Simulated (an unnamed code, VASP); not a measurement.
# Cross-check of Hf2CO2 between VASP and the unnamed code, part 2 of 2

Wanted: the spread between two codes on one cell, functional and k mesh. The cell is generated by rule, not measured, and may not be a known phase. The two relaxations start from unlike cells of this crystal (the structure described is the unnamed code's start), so only their ends are compared.

VASP 6.6.1 and the unnamed code.

So far: The starting structure; the unnamed code: relaxation of cell and atoms, PBEsol with D3(BJ).

## 3. VASP: relaxation of cell and atoms, PBEsol with D3(BJ)

Level of this step: PBEsol with D3(BJ); plane waves and PAW (C, Hf_pv, O); invented cell (VASP).

Its own start cell and the same functional, mesh and smearing now go to VASP, with its own data sets.

Lines of VASP's logs that name or quote its potential files are left out.

The input, INCAR:

```
SYSTEM = Hf2CO2
PREC = Accurate
ENCUT = 600
EDIFF = 1E-07
NELM = 120
ISMEAR = -1
SIGMA = 0.02
LREAL = .FALSE.
ALGO = Normal
GGA = PS
IVDW = 12
NBANDS = 24
LASPH = .TRUE.
LORBIT = 11
LWAVE = .FALSE.
LCHARG = .FALSE.
ISIF = 3
IBRION = 2
NSW = 80
EDIFFG = -0.005
GGA_COMPAT = .FALSE.
NELMIN = 4
EFERMI = MIDGAP
KPAR = 2
```

The input, POSCAR:

```
Hf2CO2
1.0
    3.3460470336      0.0000000000      0.0000000000
   -1.6730235168      2.8977616585      0.0000000000
    0.0000000000      0.0000000000      5.7732969338
C Hf O
1 2 2
Direct
    0.0000000000      0.0000000000      0.5000000000
    0.3333332745      0.6666665490      0.7326935073
    0.6666667255      0.3333334510      0.2673064927
    0.6666667255      0.3333334510      0.8720272991
    0.3333332745      0.6666665490      0.1279727009
```

The input, KPOINTS:

```
Automatic mesh
0
Gamma
9 9 4
0 0 0
```

Potentials, in the order of the species: C, Hf_pv and O (PBE family, release 64).

Run with:

```sh
$ mpirun -np 2 vasp_std
```

Numbers of over 12 decimals in the logs are rounded to 6 here.

The program printed:

```text
[banner, memory and clock lines left out]
running    2 mpi-ranks, on    1 nodes
 distrk:  each k-point on    1 cores,    2 groups
 distr:  one band on    1 cores,    1 groups

 POSCAR found type information on POSCAR C HfO
 POSCAR found :  3 types and       5 ions
|                                                                             |
|               ----> ADVICE to this user running VASP <----                  |
|                                                                             |
|     You enforced a specific xc type in the INCAR file but a different       |
|     [... a line on the potential file left out ...]
|     I HOPE YOU KNOW WHAT YOU ARE DOING!                                     |
|                                                                             |

 LDA part: xc-table for (Slater+PW92), standard interpolation
 POSCAR, INCAR and KPOINTS ok, starting setup
 FFT: planning ... GRIDC
 FFT: planning ... GRID_SOFT
 FFT: planning ... GRID
 WAVECAR not read
 entering main loop
       N       E                     dE             d eps       ncg     rms          rms(c)
DAV:   1     0.182773494556E+03    0.18277E+03   -0.22513E+04  2064   0.167E+03
DAV:   2    -0.512095742028E+02   -0.23398E+03   -0.22755E+03  2536   0.376E+02
DAV:   3    -0.614718977973E+02   -0.10262E+02   -0.10229E+02  2728   0.673E+01
DAV:   4    -0.615600580655E+02   -0.88160E-01   -0.88137E-01  2504   0.706E+00
DAV:   5    -0.615612033894E+02   -0.11453E-02   -0.11452E-02  2728   0.718E-01    0.812E+01
DAV:   6    -0.534083942827E+02    0.81528E+01   -0.43721E+01  2344   0.337E+01    0.638E+01
DAV:   7    -0.532593506074E+02    0.14904E+00   -0.23058E+00  2728   0.111E+01    0.270E+01
DAV:   8    -0.532297979560E+02    0.29553E-01   -0.23933E-01  2584   0.328E+00    0.393E+00
DAV:   9    -0.532189598526E+02    0.10838E-01   -0.41743E-02  2640   0.121E+00    0.184E+00
DAV:  10    -0.532180274164E+02    0.93244E-03   -0.87764E-03  2536   0.612E-01    0.261E-01
DAV:  11    -0.532179742127E+02    0.53204E-04   -0.55614E-04  2624   0.164E-01    0.118E-01
DAV:  12    -0.532179756493E+02   -0.14366E-05   -0.81315E-05  2640   0.573E-02    0.932E-02
DAV:  13    -0.532179772965E+02   -0.16472E-05   -0.15694E-05  2632   0.241E-02    0.274E-02
DAV:  14    -0.532179768773E+02    0.41914E-06   -0.17278E-06  2616   0.747E-03    0.224E-03
DAV:  15    -0.532179768730E+02    0.43669E-08   -0.62804E-08  1784   0.183E-03
   1 F= -.54661835E+02 E0= -.54661835E+02  d E =-.546618E+02
 curvature:   0.00 expect dE= 0.000E+00 dE for cont linesearch  0.000E+00
 trial: gam= 0.00000 g(F)=  0.386E-06 g(S)=  0.232E-04 ort = 0.000E+00 (trialstep = 0.100E+01)
 search vector abs. value=  0.235E-04
 bond charge predicted
       N       E                     dE             d eps       ncg     rms          rms(c)
DAV:   1    -0.532175819145E+02    0.39496E-03   -0.24978E-03  2064   0.367E-01    0.780E-02
DAV:   2    -0.532175555828E+02    0.26332E-04   -0.67410E-05  2664   0.573E-02    0.244E-02
DAV:   3    -0.532175462506E+02    0.93322E-05   -0.84622E-06  2704   0.226E-02    0.108E-02
DAV:   4    -0.532175445282E+02    0.17224E-05   -0.35507E-06  2728   0.135E-02    0.107E-02
DAV:   5    -0.532175445866E+02   -0.58417E-07   -0.21790E-07  2000   0.333E-03
   2 F= -.54661848E+02 E0= -.54661848E+02  d E =-.129744E-04
 trial-energy change:   -0.000013  1 .order   -0.000014   -0.000024   -0.000004
 step:   1.3622(harm=  1.2206)  dis= 0.00009  next Energy=   -54.661849 (dE=-0.137E-04)
 reached required accuracy - stopping structural energy minimisation
```

From OUTCAR (step 3):

```text
ion  position               nearest neighbor table
   1  0.000  0.000  0.500-   2 2.35   3 2.35   2 2.35   3 2.35   3 2.35   2 2.35
   2  0.333  0.667  0.733-   4 2.09   4 2.09   4 2.09   5 2.28   1 2.35   1 2.35   1 2.35   3 3.31
                             3 3.31   3 3.31   3 3.64   3 3.64   3 3.64
   3  0.667  0.333  0.267-   5 2.09   5 2.09   5 2.09   4 2.28   1 2.35   1 2.35   1 2.35   2 3.31
                             2 3.31   2 3.31   2 3.64   2 3.64   2 3.64
   4  0.667  0.333  0.872-   2 2.09   2 2.09   2 2.09   3 2.28
   5  0.333  0.667  0.128-   3 2.09   3 2.09   3 2.09   2 2.28

  LATTYP: Found a hexagonal cell.
 ALAT       =     3.3460470336
 C/A-ratio  =     1.7254081834

 Subroutine GETGRP returns: Found 12 space group operations
 (whereof 12 operations were pure point group operations)

The static configuration has the point symmetry D_3d.

 Found     43 irreducible k-points:

   k-points           NKPTS =     43   k-points in BZ     NKDIM =     43   number of bands    NBANDS=     24

   dimension x,y,z NGX =    28 NGY =   28 NGZ =   48
   dimension x,y,z NGXF=    56 NGYF=   56 NGZF=   96

   ENCUT  =  600.0 eV  44.10 Ry    6.64 a.u.   6.68  6.68 11.53*2*pi/ulx,y,z

   NELECT =      36.0000    total number of electrons

 k-points in reciprocal lattice and weights: Automatic mesh
   0.00000000  0.00000000  0.00000000       0.003
   0.11111111 -0.00000000  0.00000000       0.019
   0.22222222 -0.00000000  0.00000000       0.019
   0.33333333  0.00000000  0.00000000       0.019
   0.44444444 -0.00000000  0.00000000       0.019
   0.11111111  0.11111111  0.00000000       0.019
   0.22222222  0.11111111  0.00000000       0.037
   0.33333333  0.11111111  0.00000000       0.037
   0.44444444  0.11111111  0.00000000       0.019
[...]
0.33333333  0.22222222  0.50000000       0.037
   0.33333333  0.33333333  0.50000000       0.006

 Edisp (eV)   -1.44386

 average (electrostatic) potential at core
       1 -46.9087       2 -35.7717       3 -35.7717       4 -69.7320       5 -69.7320

 E-fermi :   6.3817

 k-point     1 :       0.0000    0.0000    0.0000
  band No.  band energies     occupation
    ...
     14       0.6851      2.00000
     15       1.0272      2.00000
     16       5.2896      2.00000
     17       5.9678      2.00000
     18       5.9678      2.00000
     19       7.8292      0.00000
     20       7.8292      0.00000
     21       8.7636      0.00000
     22      10.2865      0.00000
     23      10.2865      0.00000
    ...

 k-point     2 :       0.1111   -0.0000    0.0000
  band No.  band energies     occupation
    ...
     14       1.0215      2.00000
     15       1.5703      2.00000
     16       4.9470      2.00000
     17       5.2678      2.00000
     18       5.5776      2.00000
     19       8.0541      0.00000
     20       8.4360      0.00000
     21       8.6095      0.00000
     22      10.2546      0.00000
     23      10.7624      0.00000
    ...

 k-point     3 :       0.2222   -0.0000    0.0000
  band No.  band energies     occupation
    ...
     14       1.4855      2.00000
     15       2.1669      2.00000
     16       3.7284      2.00000
     17       4.7880      2.00000
     18       5.0867      2.00000
     19       7.7516      0.00000
     20       9.0581      0.00000
     21       9.3609      0.00000
     22      10.4285      0.00000
     23      11.0146      0.00000
    ...

 Edisp (eV)   -1.44430

  Total       0.02002     0.02002    -0.00175     0.00000     0.00000     0.00000
  in kB       0.57310     0.57310    -0.04999     0.00000     0.00000     0.00000
  external pressure =        0.37 kB  Pullay stress =        0.00 kB

  energy-cutoff  :      600.00
  volume of cell :       55.96
      direct lattice vectors                 reciprocal lattice vectors
     3.346313248 -0.000000000 -0.000000000     0.298836339  0.172533245  0.000000000
    -1.673156624  2.897992207  0.000000000     0.000000000  0.345066490  0.000000000
     0.000000000 -0.000000000  5.770646583     0.000000000  0.000000000  0.173290806

 POSITION                                       TOTAL-FORCE (eV/Angst)
 -----------------------------------------------------------------------------------
      1.67316      2.89799      2.88532         0.000000     -0.000000      0.000000
      0.00000      1.93199      4.22818         0.000000     -0.000000      0.004117
      1.67316      0.96600      1.54246        -0.000000      0.000000     -0.004117
      1.67316      0.96600      5.03209         0.000000     -0.000000      0.002300
      0.00000      1.93199      0.73855        -0.000000      0.000000     -0.002300
 -----------------------------------------------------------------------------------
    total drift:                                0.000000     -0.000000     -0.000000

  FREE ENERGIE OF THE ION-ELECTRON SYSTEM (eV)
  ---------------------------------------------------
  free  energy   TOTEN  =       -54.6618480921 eV

  energy  without entropy=      -54.6618480921  energy(sigma->0) =      -54.66184809

 reached required accuracy - stopping structural energy minimisation

 total charge
# of ion       s       p       d       tot
------------------------------------------
    1        0.848   1.539   0.000   2.387
    2        0.317   6.663   1.579   8.559
    3        0.317   6.663   1.579   8.559
    4        1.561   3.552   0.000   5.112
    5        1.561   3.552   0.000   5.112
--------------------------------------------------
tot          4.604  21.968   3.159  29.730

[... 3 further parts left out ...]
```

CONTCAR:

```
Hf2CO2
   1.00000000000000
     3.3463132481857896   -0.0000000000000000   -0.0000000000000000
    -1.6731566240928948    2.8979922070762849    0.0000000000000000
     0.0000000000000000   -0.0000000000000000    5.7706465830764317
  C               Hf              O
     1     2     2
Direct
     1.0000000000000000    1.0000000000000000    0.5000000000000000
     0.3333332744999993    0.6666665489999986    0.7327055809623109
     0.6666667255000007    0.3333334510000014    0.2672944190376891
     0.6666667255000007    0.3333334510000014    0.8720157379835509
     0.3333332744999993    0.6666665489999986    0.1279842620164491
```

Harder data sets than Hf_pv exist (the GW ones), and pressures, volumes and forces can shift noticeably with them.

## 4. Differences

Known differences besides the potentials themselves: the data sets hold 68 valence electrons in the unnamed code (on its PAW soft_1 files) and 36 in VASP; the cutoff is 420 eV in the unnamed code and 600 eV in VASP; the unnamed code makes its cores anew for this functional, VASP keeps those of its PBE data sets; the unnamed code adds a Pulay correction to the stress that steers its cell, VASP none. Total energies have different zeros and are not compared.

Compared:

| quantity | unnamed code | VASP | difference |
| --- | --- | --- | --- |
| volume (Å³) | 56.54 | 55.96 | +1.03 % |
| edge a after relaxation, in the typed setting (Å) | 3.354 | 3.346 | +0.23 % |
| edge c after relaxation, in the typed setting (Å) | 5.803 | 5.771 | +0.56 % |

## 5. What came out

```yaml
difference_in_volume_relaxation_of_cell_and_atoms_pbesol_with_d3_bj: 1.0 %
```

**Reading.** The difference in volume is 1.0 % (relaxation of cell and atoms, PBEsol with D3(BJ)), within the 1.2 % picked in this series as the mark of a large difference, as far as the stopping tolerances let one tell. The data sets hold unlike numbers of valence electrons (68 in the unnamed code and 36 in VASP), so part of the differences may come from the potentials. Such differences can come from data sets, numerical settings and the points named under the comparisons, not from the functional's error against experiment.

[Lines on the potential files, build, host, timing and source positions are cut from VASP's logs without a mark.]

[Logs are printed without paths, hosts, clocks, repeated set-up lines and the standing remarks that a program may print on its own settings, such as how far it seeks lower states.]

[Hosts, paths, dates, database ids (printed as entryN), source tags and the programs' standing remarks are cut or masked in the printed files.]

[VASP runs that did not converge can be left out without a line of their own.]
